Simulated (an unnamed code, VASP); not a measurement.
**SnO2 in two plane-wave programs**

Wanted: the spread between two codes on one cell, functional and k mesh. The cell is taken from a series of runs on this material, whose earlier steps may have relaxed, scaled, displaced or heated it; both programs get it as it stands.

Program: the unnamed code. Level of theory: plane waves, with VASP 6.6.1 beside it; PBE. Results are calculated unless marked as measured.

## (1) Set-up

The cell holds 3 atoms: 1 Sn and 2 O. Its edges and angles: a = 3.228 Å, b = 3.228 Å, c = 28.700 Å, α = 90.0°, β = 90.0°, γ = 120.0°. It derives from SnO2. Vacuum lies along c.

## (2) the unnamed code: zone-centre phonons, PBE

The unnamed code runs on its default PAW (the set named soft_2) files.

Second derivatives magnify differences that forces hide, and they need a tight electronic threshold.

input.yaml reads:

```yaml
crystal:
  lattice:
    - [3.2275490964, 0.0, 0.0]
    - [-1.6137745482, 2.7951395095, 0.0]
    - [0.0, 0.0, 28.7]
  atoms:
    - { symbol: Sn, position: [0.2222222222, 0.4444444445, 0.3484320557] }
    - { symbol: O, position: [0.8888888889, 0.7777777778, 0.3836816513] }
    - { symbol: O, position: [0.5555555555, 0.1111111111, 0.3131824601] }
  periodic: [true, true, false]
kpoints:
  mp_grid: { grid: [9, 9, 1] }
hamiltonian:
  xc: pbe
scf:
  occupations: { method: fixed }
output:
  eigenvalues: true
phonons:
  method: dfpt
  dielectric: true
  raman: true
```

Launch:

```bash
> dft run input.yaml --threads 4 --pin off --max-ram 14336MiB --backend cpu --events-out ev --progress --plain --runs-dir out
```

Numbers of over 12 decimals in the logs are rounded to 6 here.

What it wrote:

```text
Warning: phonons.dielectric: true without phonons.rigid_motions: the static dielectric tensor ε⁰ will be withheld (ε∞, Z* and the rows of modes are given); for a crystal or a slab, whose only rigid motions are the translations, set phonons.rigid_motions: translations
Warning: crystal.symmetry: narrowed to the stabiliser of the run's FFT grids — unitary ops 12 → 6. A phonons.method: dfpt run fills in the rows of the dynamical matrix that it does not solve by its symmetry operations, which is exact only for operations that map its FFT grids onto themselves: filled in by any other, the frequencies could depend on the order in which like atoms are typed, or, by more than the grids' own error, on where the crystal sits among the grids' points. Excluded: 6 operations. The run can therefore solve more perturbations, solve them on more k-points, or both, and cost more. [rest of the remark cut]
Engine: dft, aarch64-unknown-linux-gnu
Pseudopotentials: kind: paw
Pseudopotential: Sn, paw, valence charge 14, recommended cutoff 420 eV (normal), Sn.paw
Pseudopotential: O, paw, valence charge 6, recommended cutoff 420 eV (normal), O.paw
Functional definition: PBE
  parameter kappa = 0.804
  parameter beta = 0.066725
  exchange = pbe_x(kappa = kappa, mu = beta*pi^2/3)
  correlation = pbe_c(beta = beta)
Crystal: 3 atoms, lattice volume = 258.916 Å³
Basis set: ecut = 420 eV, 5159 PW (Γ), exchange–correlation on 48×48×384 points (8 copies of the dense FFT grid, shifted against one another)
Bands: 17, of which v1, the nominal top of the filled ones, is band 13 counted from 1 (12 counted from 0)
Symmetry: 12 space group operations
k-points: 25 of 81 (irreducible under 2 space group operations, time reversal used)
Non-local potential: Sn, projectors of the file, l = 0: 2, l = 1: 2, l = 2: 2, l = 3: 2
Non-local potential: O, projectors of the file, l = 0: 2, l = 1: 2, l = 2: 1
PAW form: soft (Blöchl's): semilocal exchange-correlation on the pseudo side does not see the compensation charge
PAW one-centre angular grid: Sn, 590 points (default); XC on 64 Gauss nodes
PAW one-centre angular grid: O, 110 points (default); XC on 64 Gauss nodes
Initial density: superposition of atomic densities (neutral atoms: chi_scale 0, normalization atom), corrected by the library's trained network
Initial wavefunctions: pseudopotential atomic-orbital guess
Functional: x = pbe(κ = 0.804, μ = 0.219515), c = pbe(β = 0.066725)
SCF iter   1: F=—  HF=-7158.521310 eV  |F-HF|=—  |Δ(HF+E_count)|=         —  Δρ=1.23e-3  dr2=2.54e-3  ethr=1.77e-3  ⟨swp⟩=6.8  Hψ=2557  notcnv=0  defer=50
preconditioner: auto → none  [insulator: Δε(μ)=2.608 eV  Ē_g=19.185 eV  n_scr=16 (ndim 8)  ℏωp=11.8 eV  f_vac=0.823  ε∞_Penn≈1.4]
SCF iter   2: F=—  HF=-7158.521322 eV  |F-HF|=—  |Δ(HF+E_count)|=   1.20e-5  Δρ=7.45e-4  dr2=7.03e-4  ethr=9.77e-6  ⟨swp⟩=5.1  Hψ=1561  notcnv=0  defer=50
SCF iter   3: F=—  HF=-7158.521263 eV  |F-HF|=—  |Δ(HF+E_count)|=   5.90e-5  Δρ=2.89e-4  dr2=9.80e-5  ethr=2.70e-6  ⟨swp⟩=3.3  Hψ=819  notcnv=0  defer=50
SCF iter   4: F=—  HF=-7158.521362 eV  |F-HF|=—  |Δ(HF+E_count)|=   9.90e-5  Δρ=1.01e-4  dr2=1.24e-5  ethr=3.77e-7  ⟨swp⟩=2.6  Hψ=866  notcnv=0  defer=50
SCF iter   5: F=—  HF=-7158.521392 eV  |F-HF|=—  |Δ(HF+E_count)|=   2.98e-5  Δρ=2.39e-5  dr2=8.41e-7  ethr=4.77e-8  ⟨swp⟩=3.3  Hψ=973  notcnv=0  defer=50
SCF iter   6: F=—  HF=-7158.521403 eV  |F-HF|=—  |Δ(HF+E_count)|=   1.10e-5  Δρ=3.09e-6  dr2=1.23e-8  ethr=3.24e-9  ⟨swp⟩=3.5  Hψ=1046  notcnv=0  defer=50
SCF iter   7: F=—  HF=-7158.521403 eV  |F-HF|=—  |Δ(HF+E_count)|=   2.23e-7  Δρ=6.93e-7  dr2=1.12e-9  ethr=4.75e-11  ⟨swp⟩=3.5  Hψ=1020  notcnv=0  defer=50
SCF iter   8: F=-7158.521403 eV  HF=-7158.521403 eV  |F-HF|=1.35e-10  |Δ(HF+E_count)|=   1.32e-9  Δρ=1.65e-7  dr2=5.04e-11  ethr=1.00e-12  ⟨swp⟩=25.9  Hψ=5684  notcnv=0
SCF 1 converged in 8 iterations: F = -7158.521403 eV  dr2 = 5.04e-11
  greatest PAW one-centre occupation: 0.996 electrons in one spin orbital (limit 2), on the Sn atom at site 0 (counted from 0), in its partial waves of l = 2
NSCF: frozen V_eff on 2 k-points
DFPT response loops at Γ: preconditioner auto → none (the input reference at scf.mixing.eps_inf says where Resta's filter doesn't serve); β = 0.50; Broyden in place of MSR1
── the response to a field inside a basis, on 16×16×2 k-points: an SCF that follows is theirs, and a resumed run solves both again ──
Bands: 14, of which v1, the nominal top of the filled ones, is band 13 counted from 1 (12 counted from 0)
k-points: 136 of 512 (irreducible under 2 space group operations, time reversal used)
Initial density: handed on by an earlier stage of this run
Initial wavefunctions: pseudopotential atomic-orbital guess (no wavefunctions were taken with the density)
Eigensolver: Dense (136 Hₖ)
SCF iter   1: F=—  HF=-7158.522255 eV  |F-HF|=—  |Δ(HF+E_count)|=         —  Δρ=1.81e-4  dr2=1.54e-5  ethr=1.00e-1
preconditioner: auto → none  [insulator: Δε(μ)=2.667 eV  Ē_g=16.161 eV  n_scr=16 (ndim 8)  ℏωp=11.8 eV  f_vac=0.822  ε∞_Penn≈1.5]
SCF iter   2: F=—  HF=-7158.522261 eV  |F-HF|=—  |Δ(HF+E_count)|=   5.66e-6  Δρ=7.94e-5  dr2=5.22e-6  ethr=5.91e-8
SCF iter   3: F=—  HF=-7158.522263 eV  |F-HF|=—  |Δ(HF+E_count)|=   2.19e-6  Δρ=4.13e-5  dr2=1.31e-6  ethr=2.01e-8
SCF iter   4: F=—  HF=-7158.522263 eV  |F-HF|=—  |Δ(HF+E_count)|=   3.05e-7  Δρ=4.42e-6  dr2=1.69e-8  ethr=5.05e-9
SCF iter   5: F=—  HF=-7158.522263 eV  |F-HF|=—  |Δ(HF+E_count)|=   9.44e-9  Δρ=1.26e-6  dr2=1.36e-9  ethr=6.52e-11
SCF iter   6: F=-7158.522263 eV  HF=-7158.522263 eV  |F-HF|=9.09e-13  |Δ(HF+E_count)|=  9.80e-10  Δρ=7.07e-8  dr2=9.69e-12  ethr=5.23e-12
SCF 1 converged in 6 iterations: F = -7158.522263 eV  dr2 = 9.69e-12
DFPT response loops at Γ: mixed as the last ones told, above
DFPT response loops at Γ: mixed as the last ones told, above
SCF converged after 8 iterations
Free energy (F): -7158.521403 eV
Harris-Foulkes:  -7158.521403 eV  (|F-HF|=1.35e-10)
Internal energy: -7158.521403 eV  (E = F + TS)
E sigma→0 (E₀):  -7158.521403 eV
Fermi energy:    -8.324966 eV
--- Per-component energies (eV) ---
  E_band       = -503.899457
  E_kinetic    = 537.622946
  E_local      = -43497.073043  (includes V_loc(G=0)·N_el)
  E_nonlocal   = 66.360428
  E_hartree    = 21556.206829
  E_xc         = -526.974196
  E_vxc        = -281.115456  (∫ρ·V_xc dr)
  E_paw        = -4462.360961  (= ΣΔE_a)
  E_vpaw       = -442.112957  (= ΣTr[D̂ρ^β])
  E_aug_tail   = 0.004819  (compensation charges beyond the density's cutoff)
  E_ewald      = 19167.691776
  E_smearing   = -0.000000  (= −TS)
  E_closure    = -0.000000  (closes the sum)
  Σ components = -7158.521403   (vs F -7158.521403, Δ=0.00e0)
--- Band table (eV; the first three rows and the last of 25) ---
  k-point 0: bands = [... 9 lower, -9.4747, -9.0394, -9.0394, -8.8762, -5.7053, -2.5648, -0.2262, -0.2143]
  k-point 1: bands = [... 9 lower, -9.7827, -9.3360, -8.9032, -8.6201, -5.1254, -2.1444, -0.0465, 0.0318]
  k-point 2: bands = [... 9 lower, -10.3250, -9.5485, -8.7764, -8.4936, -4.0119, -1.3624, 0.3653, 0.7675]
  k-point 24: bands = [... 9 lower, -11.1779, -9.9301, -8.8527, -8.3250, -2.6602, 0.2768, 0.6899, 2.4768]
--- Phonons (Γ-DFPT): 6 representative perturbations + reference, on 25 of 81 k-points (Σ response iterations 27) ---
  ASR residual: 3.980e-4 → 0.000e0 eV/Å²; symmetrization residual: 1.574e-5 eV/Å²
  The last average, over the group as it would stand without the narrowing to the FFT grids, took up to 1.494e-6 eV/Å² of the zone centre's force constants
  ASR residual per site (eV/Å²): 3.98e-4 1.49e-4 1.48e-4
  Γ frequencies (cm⁻¹): 0.00 0.00 0.00 379.77 379.77 429.56 429.56 474.34 524.23
  ε∞ (high-frequency dielectric tensor):
        1.582568    -0.000000     0.000000
       -0.000000     1.582568    -0.000000
        0.000000    -0.000000     1.104337
  α∞ (the layer's polarisability for a field applied outside it; Å, Gaussian; ε∞ is over the cell's 28.700 Å):
        1.330511    -0.000000     0.000000
       -0.000000     1.330511    -0.000000
        0.000000    -0.000000     0.238292
  ε⁰ (static dielectric tensor): not given — the deck does not say what the cell's rigid motions are, and on a molecule in a box or a wire the rigid rotations would enter the sum over the modes at Γ. For a crystal or a slab, whose only rigid motions are the translations, set phonons.rigid_motions: translations.
  Born effective charges Z* (e; rows j = field, columns β = displacement):
    site 0:
         4.53250   -0.00000    0.00000
        -0.00000    4.53250   -0.00000
         0.00000    0.00000    0.73393
    site 1:
        -2.26625    0.00000   -0.00000
         0.00000   -2.26625    0.00000
        -0.00000   -0.00000   -0.36697
    site 2:
        -2.26625    0.00000   -0.00000
         0.00000   -2.26625    0.00000
        -0.00000   -0.00000   -0.36697
  Z* charge neutrality: 2.043e-3 e pre-enforcement
  solved inside a basis spanned on kpoints, on 16×16×2 k-points: ε∞ is read to err by 3.0e-3, Z* by 1.8e-2 e (field_mesh: kpoints solves on kpoints); Z* is corrected for what the basis lacks
  Raman tensors (in the event stream and the table raman_tensors.tsv): an entry may err by 7.5e-3 Å², one of the second-order susceptibility by 2.2e-20 pm/V (basis, points and sum rule); their sum over the sites missed zero by 1.776e-15 Å² ahead of its enforcement
  optical modes at Γ without the LO–TO term, one row a degenerate level:
      ω (cm⁻¹)  modes    IR ((D/Å)²/amu)  static Raman (Å⁴/amu)  depolarisation
        379.77      2            37.6091                 0.0000               —
        429.56      2             0.0000                 4.8587           0.750
        474.34      1             0.0000                93.7758           0.096
        524.23      1             0.4931                 0.0000               —
```

Wall time 5.6 min (4 threads of Arm Neoverse V1, shared host); peak memory 2.5 GiB.

(Part 1 of 3 ends here.)

[Lines on the potential files, build, host, timing and source positions are cut from VASP's logs without a mark.]

[Logs are printed without paths, hosts, clocks, repeated set-up lines and the standing remarks that a program may print on its own settings, such as how far it seeks lower states.]

[Hosts, paths, dates, database ids (printed as entryN), source tags and the programs' standing remarks are cut or masked in the printed files.]

[VASP runs that did not converge can be left out without a line of their own.]
